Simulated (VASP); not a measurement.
These are r2SCAN meta-GGA, VASP's PBE PAW potentials (set 64) (plane waves; VASP) values and carry that method's errors.

Gaps are without spin-orbit coupling.

Problem. Order these relaxed crystals by band gap, smallest first: Li2S, Fm-3m (225); Cl, Cmce (64); MoTe2, P6_3/mmc (194); PbSe, Fm-3m (225).

Solution. PbSe, Fm-3m (225) (0.67 eV), MoTe2, P6_3/mmc (194) (1.01 eV), Cl, Cmce (64) (2.69 eV), Li2S, Fm-3m (225) (3.86 eV)
